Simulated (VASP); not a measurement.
Output of a VASP run:

OUTCAR:
```
 ion  position               nearest neighbor table
   1  0.005  1.000  0.996-   2 2.41   2 2.42   2 2.44   2 2.44   2 2.44   2 2.45   2 2.47   2 2.47
  LATTYP: Found a simple cubic cell.
 ALAT       =     2.8194000000
 Subroutine PRICEL returns:
 Original cell was already a primitive cell.
 Subroutine GETGRP returns: Found  1 space group operations
The static configuration has the point symmetry C_1 .
The dynamic configuration has the point symmetry C_1 .
The overall configuration has the point symmetry C_1 .
 Subroutine INISYM returns: Found  1 space group operations
 Subroutine IBZKPT returns following result:
 Found    260 irreducible k-points:

 Following reciprocal coordinates:
            Coordinates               Weight
  0.000000  0.000000  0.000000      1.000000
  0.125000  0.000000  0.000000      2.000000
  0.000000  0.125000  0.000000      2.000000
  0.000000  0.000000  0.125000      2.000000
  0.250000  0.000000  0.000000      2.000000
  0.000000  0.250000  0.000000      2.000000
  0.000000  0.000000  0.250000      2.000000
  0.375000  0.000000  0.000000      2.000000
  0.000000  0.375000  0.000000      2.000000
  0.000000  0.000000  0.375000      2.000000
  0.500000  0.000000  0.000000      1.000000
  0.000000  0.500000  0.000000      1.000000
  0.000000  0.000000  0.500000      1.000000
  0.125000  0.125000  0.000000      2.000000
  0.000000  0.125000  0.125000      2.000000
  0.125000  0.000000  0.125000      2.000000
 -0.125000  0.125000  0.000000      2.000000
 -0.125000  0.000000  0.125000      2.000000
  0.000000 -0.125000  0.125000      2.000000
  0.250000  0.125000  0.000000      2.000000
  0.000000  0.250000  0.125000      2.000000
  0.125000  0.000000  0.250000      2.000000
 -0.125000  0.250000  0.000000      2.000000
 -0.250000  0.000000  0.125000      2.000000
  0.000000  0.125000  0.250000      2.000000
  0.000000 -0.250000  0.125000      2.000000
 -0.125000  0.000000  0.250000      2.000000
  0.250000  0.000000  0.125000      2.000000
  0.000000 -0.125000  0.250000      2.000000
  0.250000 -0.125000  0.000000      2.000000
  0.125000  0.250000  0.000000      2.000000
  0.375000  0.125000  0.000000      2.000000
  0.000000  0.375000  0.125000      2.000000
  0.125000  0.000000  0.375000      2.000000
 -0.125000  0.375000  0.000000      2.000000
 -0.375000  0.000000  0.125000      2.000000
  0.000000  0.125000  0.375000      2.000000
  0.000000 -0.375000  0.125000      2.000000
 -0.125000  0.000000  0.375000      2.000000
  0.375000  0.000000  0.125000      2.000000
   k-points           NKPTS =    260   k-points in BZ     NKDIM =    260   number of bands    NBANDS=     10
   number of dos      NEDOS =    301   number of ions     NIONS =      2
   total plane-waves  NPLWV =   4096
   dimension x,y,z NGX =    16 NGY =   16 NGZ =   16
   dimension x,y,z NGXF=    32 NGYF=   32 NGZF=   32
   ions per type =               1   1
   PREC   = accura    normal or accurate (medium, high low for compatibility)
   ISTART =      0    job   : 0-new  1-cont  2-samecut
   ICHARG =      2    charge: 1-file 2-atom 10-const
   ISPIN  =      2    spin polarized calculation?
   LNONCOLLINEAR =      F non collinear calculations
   LSORBIT =      F    spin-orbit coupling
   INIWAV =      1    electr: 0-lowe 1-rand  2-diag
   ENCUT  =  300.0 eV  22.05 Ry    4.70 a.u.   3.98  3.98  3.98*2*pi/ulx,y,z
   NELM   =    100;   NELMIN=  2; NELMDL= -5     # of ELM steps
   EDIFF  = 0.1E-05   stopping-criterion for ELM
   LREAL  =      F    real-space projection
   NLSPLINE    = F    spline interpolate recip. space projectors
   LMAXMIX     =    4 max onsite mixed and CHGCAR
   VOSKOWN=      0    Vosko Wilk Nusair interpolation
   EDIFFG = 0.1E-04   stopping-criterion for IOM
   NSW    =      0    number of steps for IOM
   NBLOCK =      1;   KBLOCK =      1    inner block; outer block
   IBRION =     -1    ionic relax: 0-MD 1-quasi-New 2-CG
...
```

**OSZICAR**
```
       N       E                     dE             d eps       ncg     rms          rms(c)
DAV:   1     0.232672992826E+02    0.23267E+02   -0.36169E+03 10826   0.752E+02
DAV:   2    -0.128959966653E+02   -0.36163E+02   -0.33990E+02 10490   0.157E+02
DAV:   3    -0.136102602024E+02   -0.71426E+00   -0.70911E+00 12308   0.270E+01
DAV:   4    -0.136204751565E+02   -0.10215E-01   -0.10213E-01 12132   0.314E+00
DAV:   5    -0.136207493058E+02   -0.27415E-03   -0.27414E-03 11994   0.496E-01    0.126E+01
DAV:   6    -0.161000243557E+02   -0.24793E+01   -0.67651E+01 11372   0.117E+02    0.168E+01
DAV:   7    -0.119866067587E+02    0.41134E+01   -0.30241E+01 11382   0.743E+01    0.188E+00
DAV:   8    -0.119756316183E+02    0.10975E-01   -0.19862E-01 10928   0.371E+00    0.112E+00
DAV:   9    -0.119618884304E+02    0.13743E-01   -0.40670E-02 12224   0.267E+00    0.271E-01
DAV:  10    -0.119615155317E+02    0.37290E-03   -0.11679E-03 12572   0.463E-01    0.141E-01
DAV:  11    -0.119615007353E+02    0.14796E-04   -0.19552E-05 12490   0.434E-02    0.980E-02
DAV:  12    -0.119614929953E+02    0.77400E-05   -0.14548E-05 11580   0.364E-02    0.136E-02
DAV:  13    -0.119614915097E+02    0.14856E-05   -0.55614E-06  8520   0.314E-02    0.593E-03
DAV:  14    -0.119614917455E+02   -0.23584E-06   -0.64120E-07  5526   0.753E-03
   1 F= -.11961492E+02 E0= -.11960719E+02  d E =-.231895E-02  mag=     0.0024
```

File OUTCAR:
```
------------------------ aborting loop because EDIFF is reached ----------------------------------------
  FORCE on cell =-STRESS in cart. coord.  units (eV):
  Direction    XX          YY          ZZ          XY          YZ          ZX
  --------------------------------------------------------------------------------------
  Total        0.9393740      0.9462643      0.9413461     -0.0017411      0.0014690     -0.0143224
  in kB       67.1551055     67.6476874     67.2960871     -0.1244706      0.1050162     -1.0239001
  external PRESSURE =      67.3662933 kB  Pullay stress =       0.0000000 kB
  volume of cell :       22.41
      direct lattice vectors                 reciprocal lattice vectors
     2.819400000  0.000000000  0.000000000     0.354685394  0.000000000  0.000000000
     0.000000000  2.819400000  0.000000000     0.000000000  0.354685394  0.000000000
     0.000000000  0.000000000  2.819400000     0.000000000  0.000000000  0.354685394
 POSITION                                       TOTAL-FORCE (eV/Angst)
 -----------------------------------------------------------------------------------
      0.01269      2.81810      2.80866        -0.209145      0.021456      0.177016
      1.39701      1.41100      1.42044         0.209145     -0.021456     -0.177016
 -----------------------------------------------------------------------------------
    total drift:                               -0.000591      0.000068      0.000487
  FREE ENERGIE OF THE ION-ELECTRON SYSTEM (eV)
  ---------------------------------------------------
  free  energy   TOTEN  =       -11.9614917455 eV

  energy  without entropy=      -11.9591727996  energy(sigma->0) =      -11.96071876

 total charge

# of ion       s       p       d       tot
------------------------------------------
    1        0.399   0.450   0.000   0.849
    2        0.447   0.536   7.515   8.498
--------------------------------------------------
tot          0.847   0.986   7.515   9.347

 magnetization (x)

# of ion       s       p       d       tot
------------------------------------------
    1       -0.000  -0.000   0.000  -0.000
    2        0.000  -0.000   0.003   0.003
--------------------------------------------------
tot         -0.000  -0.000   0.003   0.003
```
(Selected blocks of OUTCAR.)

### POSCAR
```
AlCo
1
    2.8194000000     0.0000000000     0.0000000000
    0.0000000000     2.8194000000     0.0000000000
    0.0000000000     0.0000000000     2.8194000000
Al Co
1 1
Direct
  0.0045020000  -0.0004610000  -0.0038080000
  0.4954980000   0.5004610000   0.5038080000
```

Problem. Reconstruct the remaining input files.

Solution. One answer among several that fit: the input of the run itself, PBE GGA, plane waves, VASP's PBE PAW potentials (set 64).

**KPOINTS**
```
Automatic mesh
0
Gamma
8 8 8
0 0 0
```

**INCAR**
```
SIGMA  =  0.272
GGA  =  PE
LCHARG  =  F
LREAL  =  F
NELM  =  100
LMAXMIX  =  4
SYSTEM  =  AlCo
PREC  =  Accurate
ISMEAR  =  1   # Methfessel-Paxton
LWAVE  =  F
ISIF  =  2
ISPIN  =  2
EDIFF  =  1E-6   # SCF stop (eV)
ALGO  =  Normal   # blocked Davidson
LASPH  =  T
LORBIT  =  11
ENCUT  =  300
```

POTCAR, in this order: Al Co (PBE.64 set). Program: vasp_std. The INCAR also holds the starting moments of Al and Co: MAGMOM = 0.0 0.15.

At this cut-off the stress carries a Pulay error, which pulls relaxed volumes low. The run has a spin-polarised start.

The structure comes from a computed database's AlCo entry; how it stands against other phases isn't given here. The cell was not relaxed at this level, atoms are displaced from their ideal sites. The run is one of a series of settings (here ISPIN = 2 with small parallel starting moments, against a base run without spin polarisation), some of them coarse on purpose.
